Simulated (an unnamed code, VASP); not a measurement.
# Ta2NF2 in two plane-wave programs, part 2 of 2

Wanted: the spread between two codes on one cell, functional and k mesh. The cell is taken from a series of runs on this material, whose earlier steps may have relaxed, scaled, displaced or heated it; both programs get it as it stands.

VASP 6.6.1 and the unnamed code.

So far: The structure; VASP: zone-centre phonons, PBE.

## 2. VASP: zone-centre phonons, PBE (continued)

Level of this step: PBE; plane waves and PAW (N, Ta_pv, F) (VASP).

Numbers of over 12 decimals in the logs are rounded to 6 here.

OUTCAR, selected parts (step 2):

```text
ion  position               nearest neighbor table
   1  0.000  0.000  0.301-   3 2.15   2 2.15   3 2.15   2 2.15   3 2.15   2 2.15
   2  0.333  0.667  0.331-   1 2.15   1 2.15   1 2.15   4 2.33   4 2.33   4 2.33   3 2.75   3 2.75
                             3 2.75
   3  0.667  0.333  0.271-   1 2.15   1 2.15   1 2.15   5 2.33   5 2.33   5 2.33   2 2.75   2 2.75
                             2 2.75
   4  0.667  0.333  0.371-   2 2.33   2 2.33   2 2.33
   5  0.333  0.667  0.231-   3 2.33   3 2.33   3 2.33

  LATTYP: Found a hexagonal cell.
 ALAT       =     3.3022391433
 C/A-ratio  =    10.0537842837

 Subroutine GETGRP returns: Found 12 space group operations
 (whereof  6 operations were pure point group operations)

The static configuration has the point symmetry C_3v.
 The point group associated with its full space group is D_3d.

 Found     19 irreducible k-points:

   k-points           NKPTS =     19   k-points in BZ     NKDIM =     19   number of bands    NBANDS=     26

   dimension x,y,z NGX =    28 NGY =   28 NGZ =  270
   dimension x,y,z NGXF=    56 NGYF=   56 NGZF=  540

   ENCUT  =  600.0 eV  44.10 Ry    6.64 a.u.   6.60  6.60 66.31*2*pi/ulx,y,z

   NELECT =      41.0000    total number of electrons

 k-points in reciprocal lattice and weights: Automatic mesh
   0.00000000  0.00000000  0.00000000       0.007
   0.08333333 -0.00000000  0.00000000       0.042
   0.16666667 -0.00000000  0.00000000       0.042
   0.25000000 -0.00000000  0.00000000       0.042
   0.33333333 -0.00000000  0.00000000       0.042
   0.41666667  0.00000000  0.00000000       0.042
   0.50000000 -0.00000000  0.00000000       0.021
   0.08333333  0.08333333  0.00000000       0.042
   0.16666667  0.08333333  0.00000000       0.083
[...]
0.33333333  0.25000000  0.00000000       0.083
   0.33333333  0.33333333  0.00000000       0.014

 average (electrostatic) potential at core
       1 -73.0582       2 -45.9111       3 -45.9112       4 -84.0927       5 -84.0927

  Total        0.1845120      0.1845120      0.0551352      0.0000000      0.0000000     -0.0000000
  in kB        0.9428648      0.9428648      0.2817433      0.0000000      0.0000000     -0.0000000
  external PRESSURE =       0.7224910 kB  Pullay stress =       0.0000000 kB

  energy-cutoff  :      600.00
  volume of cell :      313.53
      direct lattice vectors                 reciprocal lattice vectors
     3.302239143  0.000000000  0.000000000     0.302824828  0.174835996  0.000000000
    -1.651119572  2.859822987  0.000000000     0.000000000  0.349671992  0.000000000
     0.000000000  0.000000000 33.200000000     0.000000000  0.000000000  0.030120482

 POSITION                                       TOTAL-FORCE (eV/Angst)
 -----------------------------------------------------------------------------------
      0.00000      0.00000     10.00000         0.000000      0.000000      0.000000
     -0.00000      1.90655     10.99128        -0.000000      0.000000      0.040243
      1.65112      0.95327      9.00872         0.000000     -0.000000     -0.040243
      1.65112      0.95327     12.32300        -0.000000      0.000000      0.025156
     -0.00000      1.90655      7.67700         0.000000      0.000000     -0.025156
 -----------------------------------------------------------------------------------
    total drift:                                0.000000     -0.000000      0.000269

 Eigenvectors and eigenvalues of the dynamical matrix
 ----------------------------------------------------

   1 f  =   18.348166 THz   115.284929 2PiTHz  612.028948 cm-1    75.881884 meV
             X         Y         Z           dx          dy          dz
      0.000000  0.000000 10.000000     0.934335    0.302366   -0.000000
     -0.000000  1.906549 10.991276    -0.126368   -0.040895   -0.000000
      1.651120  0.953274  9.008724    -0.126368   -0.040895   -0.000000
      1.651120  0.953274 12.323002    -0.011872   -0.003842   -0.000000
     -0.000000  1.906549  7.676998    -0.011872   -0.003842   -0.000000

   2 f  =   18.348166 THz   115.284929 2PiTHz  612.028948 cm-1    75.881884 meV
             X         Y         Z           dx          dy          dz
      0.000000  0.000000 10.000000    -0.302366    0.934335    0.000000
     -0.000000  1.906549 10.991276     0.040895   -0.126368   -0.000000
      1.651120  0.953274  9.008724     0.040895   -0.126368   -0.000000
      1.651120  0.953274 12.323002     0.003842   -0.011872   -0.000000
     -0.000000  1.906549  7.676998     0.003842   -0.011872   -0.000000

   3 f  =   12.896653 THz    81.032058 2PiTHz  430.186024 cm-1    53.336245 meV
             X         Y         Z           dx          dy          dz
      0.000000  0.000000 10.000000     0.000000   -0.000000   -0.919505
     -0.000000  1.906549 10.991276     0.000000   -0.000000    0.039137
      1.651120  0.953274  9.008724    -0.000000    0.000000    0.039137
      1.651120  0.953274 12.323002    -0.000000    0.000000    0.275179
     -0.000000  1.906549  7.676998     0.000000   -0.000000    0.275179

   4 f  =   10.845937 THz    68.147030 2PiTHz  361.781507 cm-1    44.855170 meV
             X         Y         Z           dx          dy          dz
      0.000000  0.000000 10.000000     0.000000    0.000000   -0.000000
     -0.000000  1.906549 10.991276     0.000000   -0.000000   -0.301962
      1.651120  0.953274  9.008724    -0.000000   -0.000000    0.301962
      1.651120  0.953274 12.323002    -0.000000    0.000000    0.639389
     -0.000000  1.906549  7.676998     0.000000    0.000000   -0.639389

   5 f  =   10.571642 THz    66.423584 2PiTHz  352.632010 cm-1    43.720777 meV
             X         Y         Z           dx          dy          dz
      0.000000  0.000000 10.000000     0.000000    0.000000    0.347293
     -0.000000  1.906549 10.991276    -0.000000   -0.000000   -0.247013
      1.651120  0.953274  9.008724     0.000000   -0.000000   -0.247013
      1.651120  0.953274 12.323002     0.000000    0.000000    0.615368
     -0.000000  1.906549  7.676998    -0.000000    0.000000    0.615368

   6 f  =    6.864731 THz    43.132379 2PiTHz  228.982792 cm-1    28.390235 meV
             X         Y         Z           dx          dy          dz
      0.000000  0.000000 10.000000     0.000000   -0.000000    0.000000
     -0.000000  1.906549 10.991276    -0.000000    0.000000   -0.639389
      1.651120  0.953274  9.008724     0.000000   -0.000000    0.639389
      1.651120  0.953274 12.323002     0.000000   -0.000000   -0.301962
     -0.000000  1.906549  7.676998    -0.000000    0.000000    0.301962

   7 f  =    6.124547 THz    38.481667 2PiTHz  204.292913 cm-1    25.329082 meV
             X         Y         Z           dx          dy          dz
      0.000000  0.000000 10.000000     0.000000    0.000000   -0.000000
     -0.000000  1.906549 10.991276    -0.346275   -0.112060   -0.000000
      1.651120  0.953274  9.008724     0.346275    0.112060   -0.000000
      1.651120  0.953274 12.323002     0.576796    0.186661   -0.000000
     -0.000000  1.906549  7.676998    -0.576796   -0.186661   -0.000000

   8 f  =    6.124547 THz    38.481667 2PiTHz  204.292913 cm-1    25.329082 meV
             X         Y         Z           dx          dy          dz
      0.000000  0.000000 10.000000     0.000000   -0.000000   -0.000000
     -0.000000  1.906549 10.991276    -0.112060    0.346275   -0.000000
      1.651120  0.953274  9.008724     0.112060   -0.346275   -0.000000
      1.651120  0.953274 12.323002     0.186661   -0.576796   -0.000000
     -0.000000  1.906549  7.676998    -0.186661    0.576796   -0.000000

   9 f  =    5.564284 THz    34.961430 2PiTHz  185.604548 cm-1    23.012021 meV
             X         Y         Z           dx          dy          dz
      0.000000  0.000000 10.000000     0.038333    0.012406   -0.000000
     -0.000000  1.906549 10.991276     0.201950    0.065358   -0.000000
      1.651120  0.953274  9.008724     0.201950    0.065358   -0.000000
      1.651120  0.953274 12.323002    -0.641153   -0.207500    0.000000
     -0.000000  1.906549  7.676998    -0.641153   -0.207500   -0.000000

  10 f  =    5.564284 THz    34.961430 2PiTHz  185.604548 cm-1    23.012021 meV
             X         Y         Z           dx          dy          dz
      0.000000  0.000000 10.000000     0.012406   -0.038333   -0.000000
     -0.000000  1.906549 10.991276     0.065358   -0.201950    0.000000
      1.651120  0.953274  9.008724     0.065358   -0.201950   -0.000000
      1.651120  0.953274 12.323002    -0.207500    0.641153   -0.000000
     -0.000000  1.906549  7.676998    -0.207500    0.641153   -0.000000

  11 f  =    3.264344 THz    20.510476 2PiTHz  108.886783 cm-1    13.500234 meV
             X         Y         Z           dx          dy          dz
      0.000000  0.000000 10.000000    -0.000000    0.000000   -0.000000
     -0.000000  1.906549 10.991276     0.576800    0.186650   -0.000000
      1.651120  0.953274  9.008724    -0.576800   -0.186650   -0.000000
      1.651120  0.953274 12.323002     0.346277    0.112054   -0.000000
     -0.000000  1.906549  7.676998    -0.346277   -0.112054   -0.000000

  12 f  =    3.264344 THz    20.510476 2PiTHz  108.886783 cm-1    13.500234 meV
             X         Y         Z           dx          dy          dz
      0.000000  0.000000 10.000000    -0.000000   -0.000000   -0.000000
     -0.000000  1.906549 10.991276     0.186650   -0.576800   -0.000000
      1.651120  0.953274  9.008724    -0.186650    0.576800   -0.000000
      1.651120  0.953274 12.323002     0.112054   -0.346277   -0.000000
     -0.000000  1.906549  7.676998    -0.112054    0.346277   -0.000000

  13 f/i=    0.007662 THz     0.048143 2PiTHz    0.255585 cm-1     0.031689 meV
             X         Y         Z           dx          dy          dz
      0.000000  0.000000 10.000000    -0.013250   -0.183834    0.000000
     -0.000000  1.906549 10.991276    -0.047540   -0.659578    0.000000
      1.651120  0.953274  9.008724    -0.047540   -0.659578    0.000000
      1.651120  0.953274 12.323002    -0.015370   -0.213249    0.000000
     -0.000000  1.906549  7.676998    -0.015370   -0.213249    0.000000

  14 f/i=    0.007662 THz     0.048143 2PiTHz    0.255585 cm-1     0.031689 meV
             X         Y         Z           dx          dy          dz
      0.000000  0.000000 10.000000    -0.183834    0.013250   -0.000000
     -0.000000  1.906549 10.991276    -0.659578    0.047540   -0.000000
      1.651120  0.953274  9.008724    -0.659578    0.047540   -0.000000
      1.651120  0.953274 12.323002    -0.213249    0.015370   -0.000000
     -0.000000  1.906549  7.676998    -0.213249    0.015370   -0.000000

  15 f/i=    0.011884 THz     0.074671 2PiTHz    0.396418 cm-1     0.049150 meV
             X         Y         Z           dx          dy          dz
      0.000000  0.000000 10.000000     0.000000   -0.000000   -0.184113
     -0.000000  1.906549 10.991276     0.000000   -0.000000   -0.661402
      1.651120  0.953274  9.008724     0.000000   -0.000000   -0.661402
      1.651120  0.953274 12.323002     0.000000   -0.000000   -0.213538
     -0.000000  1.906549  7.676998     0.000000   -0.000000   -0.213538

 ELASTIC MODULI CONTR FROM IONIC RELAXATION (kBar)
 Direction    XX          YY          ZZ          XY          YZ          ZX
 --------------------------------------------------------------------------------
 XX        -214.5631    -72.4022   -287.1976     -0.0000     82.0227      0.0000
 YY         -72.4022   -214.5631   -287.1976     -0.0000    -82.0227     -0.0000
 ZZ        -287.1976   -287.1976   -575.4455     -0.0000     -0.0000     -0.0000
 XY          -0.0000     -0.0000     -0.0000    -71.0805     -0.0000     99.5831
 YZ          82.0227    -82.0227     -0.0000     -0.0000   -100.7385     -0.0000
 ZX           0.0000     -0.0000     -0.0000     99.5831     -0.0000   -143.0470
 --------------------------------------------------------------------------------
```

## 3. The unnamed code: zone-centre phonons, PBE

The unnamed code runs on its PAW soft_1 files.

The same cell, functional, mesh and smearing now go to the unnamed code, which takes its cutoff from its data sets.

input.yaml

```yaml
crystal:
  lattice:
    - [3.3022391433, 0.0, 0.0]
    - [-1.6511195716, 2.8598229874, 0.0]
    - [0.0, 0.0, 33.2]
  atoms:
    - { symbol: "N", position: [0.0, 0.0, 0.3012048193] }
    - { symbol: Ta, position: [0.3333333333, 0.6666666667, 0.3310625351] }
    - { symbol: Ta, position: [0.6666666667, 0.3333333333, 0.2713471035] }
    - { symbol: F, position: [0.6666666667, 0.3333333333, 0.3711747579] }
    - { symbol: F, position: [0.3333333333, 0.6666666667, 0.2312348807] }
  periodic: [true, true, false]
kpoints:
  mp_grid: { grid: [12, 12, 1] }
hamiltonian:
  xc: pbe
  pseudopotentials: { kind: paw, paw: { folder: soft_1 } }
scf:
  occupations: { method: methfessel_paxton, width: 0.2 }
output:
  eigenvalues: true
phonons:
  method: dfpt
```

Run with:

```
> dft run input.yaml --threads 8 --pin off --max-ram 16384MiB --backend cpu --events-out ev --progress --plain --runs-dir out
```

Output:

```text
Warning: crystal.symmetry: narrowed to the stabiliser of the run's FFT grids — unitary ops 12 → 6. A phonons.method: dfpt run fills in the rows of the dynamical matrix that it does not solve by its symmetry operations, which is exact only for operations that map its FFT grids onto themselves: filled in by any other, the frequencies could depend on the order in which like atoms are typed, or, by more than the grids' own error, on where the crystal sits among the grids' points. Excluded: 6 operations. The run can therefore solve more perturbations, solve them on more k-points, or both, and cost more. [rest of the remark cut]
Engine: dft, aarch64-unknown-linux-gnu
Pseudopotentials: kind: paw
Pseudopotential: N, paw, valence charge 5, recommended cutoff 420 eV (normal), soft_1/N.paw
Pseudopotential: Ta, paw, valence charge 13, recommended cutoff 420 eV (normal), soft_1/Ta.paw
Pseudopotential: F, paw, valence charge 7, recommended cutoff 420 eV (normal), soft_1/F.paw
Functional definition: PBE
  parameter kappa = 0.804
  parameter beta = 0.066725
  exchange = pbe_x(kappa = kappa, mu = beta*pi^2/3)
  correlation = pbe_c(beta = beta)
Crystal: 5 atoms, lattice volume = 313.535 Å³
Basis set: ecut = 420 eV, 6243 PW (Γ), exchange–correlation on 48×48×450 points (8 copies of the dense FFT grid, shifted against one another)
Bands: 28, of which v1, the nominal top of the filled ones, is band 23 counted from 1 (22 counted from 0)
Symmetry: 12 space group operations
k-points: 43 of 144 (irreducible under 2 space group operations, time reversal used)
Non-local potential: N, projectors of the file, l = 0: 2, l = 1: 2, l = 2: 1
Non-local potential: Ta, projectors of the file, l = 0: 3, l = 1: 2, l = 2: 2, l = 3: 1
Non-local potential: F, projectors of the file, l = 0: 2, l = 1: 2, l = 2: 1
PAW form: soft (Blöchl's): semilocal exchange-correlation on the pseudo side does not see the compensation charge
PAW one-centre angular grid: N, 110 points (default); XC on 64 Gauss nodes
PAW one-centre angular grid: Ta, 590 points (default); XC on 64 Gauss nodes
PAW one-centre angular grid: F, 110 points (default); XC on 64 Gauss nodes
Initial density: superposition of atomic densities (neutral atoms: chi_scale 0, normalization atom)
Initial wavefunctions: pseudopotential atomic-orbital guess
Functional: x = pbe(κ = 0.804, μ = 0.219515), c = pbe(β = 0.066725)
SCF iter   1: F=—  HF=-21872.799544 eV  |F-HF|=—  |Δ(HF+E_count)|=         —  Δρ=5.56e-2  dr2=1.36e1  ethr=3.10e-3  ⟨swp⟩=10.2  Hψ=7890  notcnv=0
preconditioner: auto → LDOS  [metal: Δε(μ)=0.088 eV  Ē_g=10.245 eV  σ=0.200 eV  W_gap=0.36  n_scr=20 (ndim 8)  ℏωp=10.5 eV  f_vac=0.776  D(μ)=2.07/eV (n_scr^D=10)  β→1.0]
SCF iter   2: F=—  HF=-21870.731102 eV  |F-HF|=—  |Δ(HF+E_count)|=    2.07e0  S|Δr|=    0.00e0  Δρ=4.81e-2  dr2=5.35e0  ethr=3.10e-3  ⟨swp⟩=5.4  Hψ=4447  notcnv=0  defer=29
SCF iter   3: F=—  HF=-21869.345528 eV  |F-HF|=—  |Δ(HF+E_count)|=    1.39e0  S|Δr|=    0.00e0  Δρ=1.39e-2  dr2=3.97e-1  ethr=3.10e-3  ⟨swp⟩=4.4  Hψ=3811  notcnv=0  defer=22
SCF iter   4: F=—  HF=-21869.231658 eV  |F-HF|=—  |Δ(HF+E_count)|=   1.14e-1  S|Δr|=    0.00e0  Δρ=2.00e-3  dr2=1.17e-2  ethr=8.83e-4  ⟨swp⟩=3.0  Hψ=2542  notcnv=0  defer=22
SCF iter   5: F=—  HF=-21869.235216 eV  |F-HF|=—  |Δ(HF+E_count)|=   3.56e-3  S|Δr|=    0.00e0  Δρ=5.36e-4  dr2=1.11e-3  ethr=2.61e-5  ⟨swp⟩=3.4  Hψ=2960  notcnv=0  defer=22
SCF iter   6: F=—  HF=-21869.235065 eV  |F-HF|=—  |Δ(HF+E_count)|=   1.51e-4  S|Δr|=    0.00e0  Δρ=1.71e-4  dr2=4.95e-5  ethr=2.46e-6  ⟨swp⟩=3.5  Hψ=2630  notcnv=0  defer=22
SCF iter   7: F=—  HF=-21869.235104 eV  |F-HF|=—  |Δ(HF+E_count)|=   3.89e-5  S|Δr|=    0.00e0  Δρ=4.49e-5  dr2=5.48e-6  ethr=1.10e-7  ⟨swp⟩=3.6  Hψ=2889  notcnv=0  defer=22
SCF iter   8: F=—  HF=-21869.235111 eV  |F-HF|=—  |Δ(HF+E_count)|=   6.61e-6  S|Δr|=    0.00e0  Δρ=1.04e-5  dr2=4.38e-7  ethr=1.22e-8  ⟨swp⟩=3.7  Hψ=2916  notcnv=0  defer=22
SCF iter   9: F=—  HF=-21869.234926 eV  |F-HF|=—  |Δ(HF+E_count)|=   1.85e-4  S|Δr|=    0.00e0  Δρ=1.88e-6  dr2=1.29e-8  ethr=9.73e-10  ⟨swp⟩=3.2  Hψ=2525  notcnv=0  defer=22
SCF iter  10: F=—  HF=-21869.234926 eV  |F-HF|=—  |Δ(HF+E_count)|=   4.71e-8  S|Δr|=    0.00e0  Δρ=4.16e-7  dr2=5.01e-10  ethr=2.86e-11  ⟨swp⟩=4.0  Hψ=3029  notcnv=0  defer=22
SCF iter  11: F=-21869.234926 eV  HF=-21869.234926 eV  |F-HF|=4.73e-11  |Δ(HF+E_count)|=   1.38e-9  S|Δr|=    0.00e0  Δρ=5.61e-8  dr2=5.87e-12  ethr=1.00e-12  ⟨swp⟩=19.8  Hψ=13518  notcnv=0
SCF 1 converged in 11 iterations: F = -21869.234926 eV  dr2 = 5.87e-12
  greatest PAW one-centre occupation: 0.999 electrons in one spin orbital (limit 2), on the Ta atom at site 2 (counted from 0), in its partial waves of l = 0
DFPT response loops at Γ: preconditioner auto → none (partly filled bands, converged f_vac=0.785); β = 0.50; Broyden in place of MSR1
SCF converged after 11 iterations
Stability not checked: this state was not tested for a lower state beside it, because cold or Methfessel-Paxton smearing, or corrected tetrahedra, fill the levels in a way that the test cannot read (fill_not_monotonic; see scf.lower_state_search)
Free energy (F): -21869.234926 eV
Harris-Foulkes:  -21869.234926 eV  (|F-HF|=4.73e-11)
Internal energy: -21869.238580 eV  (E = F + TS)
E sigma→0 (E₀):  -21869.235839 eV
Entropy (-TS):   0.003654 eV (0.731 meV/atom)
Fermi energy:    -3.631481 eV
--- Per-component energies (eV) ---
  E_band       = -1158.912004
  E_kinetic    = 1316.420978
  E_local      = -128563.667431  (includes V_loc(G=0)·N_el)
  E_nonlocal   = 186.940982
  E_hartree    = 63506.809545
  E_xc         = -856.575577
  E_vxc        = -741.082600  (∫ρ·V_xc dr)
  E_paw        = -17146.852554  (= ΣΔE_a)
  E_vpaw       = -371.145725  (= ΣTr[D̂ρ^β])
  E_aug_tail   = 0.002468  (compensation charges beyond the density's cutoff)
  E_ewald      = 59687.683010
  E_smearing   = 0.003654  (= −TS)
  E_closure    = 0.000000  (closes the sum)
  Σ components = -21869.234926   (vs F -21869.234926, Δ=0.00e0)
--- Band table (eV; the first three rows and the last of 43) ---
  k-point 0: bands = [... 19 lower, -9.9953, -6.0444, -6.0444, -4.3226, -3.7445, -2.4378, -1.9890, -1.9890, ... 1 higher]
  k-point 1: bands = [... 19 lower, -9.9663, -6.2068, -5.9087, -4.1389, -3.4211, -2.6513, -2.4372, -2.0053, ... 1 higher]
  k-point 2: bands = [... 19 lower, -9.9462, -6.5309, -5.5274, -3.9715, -2.9479, -2.7529, -2.4866, -1.9666, ... 1 higher]
  k-point 42: bands = [... 19 lower, -10.0672, -6.1818, -5.5888, -3.5229, -1.8795, -1.8553, -1.3428, -0.9902, ... 1 higher]
--- Phonons (Γ-DFPT): 10 representative perturbations + reference, on 43 of 144 k-points (Σ response iterations 55) ---
  ASR residual: 9.864e-5 → 0.000e0 eV/Å²; symmetrization residual: 1.853e-5 eV/Å²
  The last average, over the group as it would stand without the narrowing to the FFT grids, took up to 6.788e-6 eV/Å² of the zone centre's force constants
  ASR residual per site (eV/Å²): 9.86e-5 4.63e-5 3.99e-5 4.46e-5 4.45e-5
  Γ frequencies (cm⁻¹): 0.00 0.00 0.00 105.08 105.08 179.66 179.66 195.44 195.44 228.06 343.36 359.18 425.94 608.53 608.53
  non-analytic LO–TO correction: not included (Born effective charges unavailable; polar crystals: no LO–TO splitting at Γ)
```

Elapsed: 66 s, on 8 threads of Arm Neoverse V2, shared host; peak memory 1.8 GiB.

## 4. Differences

Known differences besides the potentials themselves: the unnamed code cuts the interaction across the vacuum, VASP repeats the sheet without a dipole correction; the data sets hold 45 valence electrons in the unnamed code (on its PAW soft_1 files) and 41 in VASP; the cutoff is 420 eV in the unnamed code and 600 eV in VASP. Total energies have different zeros and are not compared.

Both answers:

```tsv
quantity	unnamed code	VASP	difference
optical mode 1 to 2 (cm⁻¹)	105.1	108.9	-3.50 %
optical mode 3 to 4 (cm⁻¹)	179.7	185.6	-3.20 %
optical mode 5 to 6 (cm⁻¹)	195.4	204.3	-4.33 %
optical mode 7 (cm⁻¹)	228.1	229.0	-0.40 %
optical mode 8 (cm⁻¹)	343.4	352.6	-2.63 %
optical mode 9 (cm⁻¹)	359.2	361.8	-0.72 %
optical mode 10 (cm⁻¹)	425.9	430.2	-0.99 %
optical mode 11 to 12 (cm⁻¹)	608.5	612.0	-0.57 %
```

Modes are paired by rising frequency, not by their patterns, so a pair may set unlike modes beside each other; they are those without the splitting of longitudinal modes. Where the cell holds vacuum, a pressure given here is an average over it and none of the material.

## 5. Results

| Item | Value |
| --- | --- |
| r.m.s. difference of the optical zone-centre modes, each program's sorted by frequency (zone-centre phonons, PBE) | 5.7 cm⁻¹ |
| difference in optical mode 5 to 6 (zone-centre phonons, PBE) | -4.3 % |

The r.m.s. difference of the optical zone-centre modes, each program's sorted by frequency is 5.7 cm⁻¹ (zone-centre phonons, PBE). The data sets hold unlike numbers of valence electrons (45 in the unnamed code and 41 in VASP), so part of the differences may come from the potentials. Among the rows given in per cent, the largest difference of the zone-centre phonons, PBE pair is in optical mode 5 to 6, -4.3 %. Such differences can come from data sets, numerical settings and the points named under the comparisons, not from the functional's error against experiment.

[Lines on the potential files, build, host, timing and source positions are cut from VASP's logs without a mark.]

[Logs are printed without paths, hosts, clocks, repeated set-up lines and the standing remarks that a program may print on its own settings, such as how far it seeks lower states.]

[Hosts, paths, dates, database ids (printed as entryN), source tags and the programs' standing remarks are cut or masked in the printed files.]

[VASP runs that did not converge can be left out without a line of their own.]
